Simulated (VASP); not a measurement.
Method: HSE06 screened hybrid, VASP's PBE PAW potentials (set 64) (plane waves; VASP).

VASP ran on this input.

INCAR:
```
! general
SYSTEM  =InSi63
PREC    =Normal
ENCUT   =400   ! plane-wave cut-off (eV)
LREAL   =Auto   ! projection in real space or not
LASPH   =.TRUE.   ! aspherical one-centre terms
ISYM    =0

! electronic loop
EDIFF   =1E-5   ! SCF stop (eV)
NELM    =50   ! most electronic steps
NELMIN  =4
ALGO    =Normal
LMAXMIX =4

! smearing
ISMEAR  =0   ! Gaussian
SIGMA   =0.05

! functional
GGA     =PE
LHFCALC =.TRUE.
AEXX    =0.25
HFSCREEN=0.2   ! 1/Angstrom
PRECFOCK=Fast

! spin
ISPIN   =2   ! spin-polarised
MAGMOM  =64*0.0156
NUPDOWN =1

! ions
ISIF    =0

! output
LWAVE   =.FALSE.
LCHARG  =.FALSE.
LORBIT  =10
```

### POSCAR
```
InSi63
1
   10.9370747000     0.0000000000     0.0000000000
    0.0000000000    10.9370747000     0.0000000000
    0.0000000000     0.0000000000    10.9370747000
Si In
63 1
Direct
  0.4996157112   0.9999312011   0.0000841908
  0.6251261474   0.1237743996   0.1241006495
  0.7499504647   0.2498603464   0.9999840113
  0.8765596649   0.3751936058   0.1239380938
  0.7499775414   0.9997873303   0.2501364985
  0.8767711547   0.1236610893   0.3753632578
  0.9998401315   0.9998609574   0.9997874435
  0.1253985288   0.1253475650   0.1254346942
  0.2500916103   0.2500552523   0.0001745482
  0.3754348756   0.3753574334   0.1256601044
  0.4998973856   0.4998945666   0.9999988663
  0.6248698010   0.6248409127   0.1253529497
  0.7497665816   0.7498082673   0.9999979427
  0.8748546301   0.8748655084   0.1254228694
  0.2500847930   0.0003028122   0.2501189156
  0.3755474775   0.1256886237   0.3753847052
  0.5012081553   0.2479684877   0.2478206148
  0.6353565738   0.3663657678   0.3664270425
  0.7525303148   0.4988665359   0.2472551456
  0.8749805408   0.6248059579   0.3751398922
  0.4999216790   0.9999398266   0.4999097852
  0.6247785033   0.1254883649   0.6247125459
  0.7526161517   0.2472695705   0.4986474837
  0.8750662805   0.3750016041   0.6248209839
  0.7496094478   0.0001811941   0.7496879391
  0.8748696588   0.1253049073   0.8748889687
  0.9996822036   0.4996552339   0.0001840679
  0.1236826893   0.6251829798   0.1239931172
  0.2499154404   0.7500516541   0.0000087880
  0.3752043074   0.8767778067   0.1238937499
  0.0001734985   0.2500374671   0.2500292233
  0.1255216500   0.3754688826   0.3753205494
  0.2477235571   0.5010721873   0.2476073409
  0.3659526201   0.6353737343   0.3660470143
  0.4987844765   0.7525492083   0.2471883318
  0.6247588680   0.8748836858   0.3752176825
  0.9996548286   0.9997771420   0.4996232758
  0.1237924192   0.1237162230   0.6252060978
  0.2476883752   0.2477968494   0.5008034479
  0.3651890262   0.3658346416   0.6363903370
  0.6354391168   0.6352624111   0.6364380991
  0.7517966012   0.7517403826   0.5004950291
  0.8762575923   0.8764402756   0.6253461112
  0.2500856427   0.9998406287   0.7499068645
  0.3753193951   0.1235955879   0.8768936004
  0.4987971768   0.2472014937   0.7526497895
  0.6248317655   0.3749637929   0.8752488021
  0.7524811678   0.5001910614   0.7525437361
  0.8767553072   0.6252555742   0.8768129628
  0.9998567870   0.7500682740   0.2501191030
  0.1236297433   0.8769120547   0.3753878719
  0.9999192436   0.4999448555   0.4999002082
  0.1252503152   0.6249721343   0.6247985402
  0.2471884128   0.7526658696   0.4985972675
  0.3751077425   0.8749586994   0.6247928862
  0.9999345886   0.2500124552   0.7499519331
  0.1234012117   0.3753074757   0.8771563224
  0.2467196853   0.4991169615   0.7530044492
  0.3749594067   0.6249181286   0.8753060506
  0.5003122184   0.7523841305   0.7525007005
  0.6252078989   0.8768108499   0.8768217888
  0.0000078470   0.7498342568   0.7496903254
  0.1252919072   0.8749299567   0.8749282749
  0.4988414617   0.4991369053   0.4996521173
```

File KPOINTS:
```
Regular mesh
0
G
 1 1 1
0 0 0
```

POTCAR, in this order: Si In (PBE.64 set). Program: vasp_gam. Read from the step before: WAVECAR.

The run wrote:

File OSZICAR:
```
       N       E                     dE             d eps       ncg     rms          rms(c)
DAV:   1    -0.391836314739E+03   -0.39184E+03   -0.12794E+01   640   0.811E+00    0.196E+01
DAV:   2    -0.391947618031E+03   -0.11130E+00   -0.32819E-01   712   0.123E+00    0.127E+01
DAV:   3    -0.391934523212E+03    0.13095E-01   -0.22071E-02   712   0.283E-01    0.757E+00
DAV:   4    -0.391928308790E+03    0.62144E-02   -0.51804E-03   720   0.137E-01    0.436E+00
DAV:   5    -0.391926121558E+03    0.21872E-02   -0.10624E-03   688   0.624E-02    0.251E+00
DAV:   6    -0.391925342534E+03    0.77902E-03   -0.27401E-04   712   0.320E-02    0.144E+00
DAV:   7    -0.391925086306E+03    0.25623E-03   -0.10046E-04   696   0.197E-02    0.820E-01
DAV:   8    -0.391925003237E+03    0.83069E-04   -0.40208E-05   616   0.124E-02    0.465E-01
DAV:   9    -0.391924980418E+03    0.22819E-04   -0.12915E-05   384   0.727E-03    0.267E-01
DAV:  10    -0.391924975952E+03    0.44664E-05   -0.60290E-06   384   0.503E-03
   1 F= -.39192498E+03 E0= -.39192498E+03  d E =-.410688E-06  mag=     1.0000
```

OUTCAR:
```
------------------------ aborting loop because EDIFF is reached ----------------------------------------
  volume of cell :     1308.29
      direct lattice vectors                 reciprocal lattice vectors
    10.937074700  0.000000000  0.000000000     0.091432127  0.000000000  0.000000000
     0.000000000 10.937074700  0.000000000     0.000000000  0.091432127  0.000000000
     0.000000000  0.000000000 10.937074700     0.000000000  0.000000000  0.091432127
 POSITION                                       TOTAL-FORCE (eV/Angst)
 -----------------------------------------------------------------------------------
      5.46433     10.93632      0.00092        -0.087119     -0.030800     -0.024619
      6.83705      1.35373      1.35730         0.056172      0.023766      0.024137
      8.20226      2.73274     10.93690        -0.011291     -0.008320     -0.029441
      9.58700      4.10352      1.35552         0.027565      0.044531      0.014282
      8.20256     10.93475      2.73576        -0.011760     -0.027960     -0.007853
      9.58931      1.35249      4.10538         0.022041      0.022069      0.033647
     10.93533     10.93555     10.93475        -0.019776     -0.011417     -0.004526
      1.37149      1.37094      1.37189         0.007851      0.015409      0.002671
      2.73527      2.73487      0.00191        -0.020083     -0.018576      0.001356
      4.10616      4.10531      1.37435         0.010642      0.018669      0.017374
      5.46742      5.46738     10.93706        -0.001068      0.000766     -0.009297
      6.83425      6.83393      1.37099         0.002005      0.011316      0.020836
      8.20025      8.20071     10.93705        -0.029218     -0.030510     -0.003299
      9.56835      9.56847      1.37176         0.037729      0.038160     -0.005796
      2.73520      0.00331      2.73557        -0.022314     -0.004898     -0.012775
      4.10739      1.37467      4.10561         0.011973      0.019731      0.017773
      5.48175      2.71205      2.71043        -0.072608     -0.030088     -0.022152
      6.94894      4.00697      4.00764         0.015227      0.150930      0.142172
      8.23048      5.45614      2.70425        -0.014230     -0.054538     -0.033355
      9.56973      6.83355      4.10293         0.019064     -0.004848      0.008245
      5.46768     10.93642      5.46755         0.000473     -0.008497      0.002961
      6.83325      1.37248      6.83253         0.005347      0.020996      0.004304
      8.23142      2.70441      5.45374        -0.012425     -0.035533     -0.035038
      9.57067      4.10142      6.83371         0.021257      0.008479     -0.008022
      8.19853      0.00198      8.19939        -0.031153     -0.013703     -0.024084
      9.56851      1.37047      9.56873         0.040257     -0.003335      0.037220
     10.93360      5.46477      0.00201        -0.032165     -0.079126     -0.024506
      1.35273      6.83767      1.35612         0.029704      0.049384      0.024490
      2.73334      8.20337      0.00010        -0.015832     -0.010479     -0.028341
      4.10364      9.58938      1.35504         0.049376      0.023450      0.015629
      0.00190      2.73468      2.73459        -0.002288     -0.021951     -0.010826
      1.37284      4.10653      4.10491         0.023011      0.017376      0.015035
      2.70937      5.48026      2.70810        -0.027879     -0.068768     -0.019515
      4.00245      6.94913      4.00348         0.167807      0.001464      0.156922
      5.45524      8.23069      2.70352        -0.055019     -0.009835     -0.037828
      6.83303      9.56867      4.10378        -0.006872      0.020957      0.001699
     10.93330     10.93464      5.46442        -0.028126     -0.028589     -0.075427
      1.35393      1.35309      6.83793         0.027868      0.031229      0.057121
      2.70899      2.71017      5.47732        -0.018849     -0.019314     -0.075883
      3.99410      4.00116      6.96025         0.185486      0.160759      0.011596
      6.94985      6.94791      6.96077         0.128006      0.130181      0.127235
      8.22246      8.22184      5.47395        -0.059974     -0.060340     -0.108145
      9.58369      9.58569      6.83946         0.036932      0.034057      0.098261
      2.73521     10.93533      8.20179        -0.009897     -0.027250     -0.004222
      4.10490      1.35177      9.59065         0.041106      0.019391      0.018485
      5.45538      2.70366      8.23179        -0.058513     -0.034770     -0.006362
      6.83383      4.10101      9.57266        -0.005104      0.008571      0.016618
      8.22994      5.47063      8.23063        -0.068040     -0.095040     -0.059302
      9.58914      6.83847      9.58977         0.029086      0.095427      0.027566
     10.93551      8.20355      2.73557        -0.030786     -0.011800     -0.008849
      1.35215      9.59085      4.10565         0.022560      0.019750      0.037584
     10.93619      5.46793      5.46745        -0.011249      0.000940      0.005402
      1.36987      6.83537      6.83347         0.025386      0.007844      0.000049
      2.70352      8.23196      5.45320        -0.036184     -0.015942     -0.034521
      4.10258      9.56949      6.83341         0.001744      0.022152     -0.009099
     10.93636      2.73440      8.20228        -0.030803     -0.007260     -0.005379
      1.34965      4.10477      9.59352         0.024254      0.042725      0.014161
      2.69839      5.45888      8.23567        -0.033072     -0.055706     -0.008979
      4.10096      6.83478      9.57329         0.011677     -0.007321      0.015978
      5.47195      8.22888      8.23016        -0.100143     -0.067417     -0.057754
      6.83795      9.58975      9.58987         0.094531      0.032029      0.029066
      0.00009      8.20099      8.19942        -0.012286     -0.035264     -0.019659
      1.37033      9.56917      9.56916        -0.000419      0.035392      0.032138
      5.45587      5.45910      5.46473        -0.199593     -0.188702     -0.217157
 -----------------------------------------------------------------------------------
    total drift:                               -0.000017     -0.003865     -0.016801
  FREE ENERGIE OF THE ION-ELECTRON SYSTEM (eV)
  ---------------------------------------------------
  free  energy   TOTEN  =      -391.9249759518 eV

  energy  without entropy=     -391.9249755411  energy(sigma->0) =     -391.92497575

  exchange ACFDT corr.  =         0.00000000  see jH, gK, PRB 81, 115126

 total charge

# of ion       s       p       d       tot
------------------------------------------
    1        0.750   0.982   0.000   1.732
    2        0.751   0.968   0.000   1.719
    3        0.748   0.963   0.000   1.711
    4        0.750   0.973   0.000   1.723
    5        0.748   0.963   0.000   1.711
    6        0.750   0.973   0.000   1.723
    7        0.748   0.961   0.000   1.709
    8        0.749   0.963   0.000   1.712
    9        0.748   0.962   0.000   1.711
   10        0.748   0.962   0.000   1.710
   11        0.748   0.965   0.000   1.713
   12        0.748   0.962   0.000   1.710
   13        0.748   0.963   0.000   1.712
   14        0.749   0.963   0.000   1.712
   15        0.748   0.962   0.000   1.711
   16        0.748   0.962   0.000   1.710
   17        0.750   0.963   0.000   1.713
   18        0.753   0.991   0.000   1.744
   19        0.748   0.970   0.000   1.718
   20        0.748   0.962   0.000   1.710
   21        0.748   0.965   0.000   1.713
   22        0.748   0.962   0.000   1.710
   23        0.748   0.970   0.000   1.718
   24        0.748   0.962   0.000   1.710
...
```
(Selected blocks of OUTCAR.)

The supercell is sampled at Γ alone, which is coarse: total energies, pressure and levels can be off, energies of defects by several tenths of an eV.

The cell is a supercell with a defect, built from Si (diamond): In_Si. The cell's shape comes from a PBE relaxation.
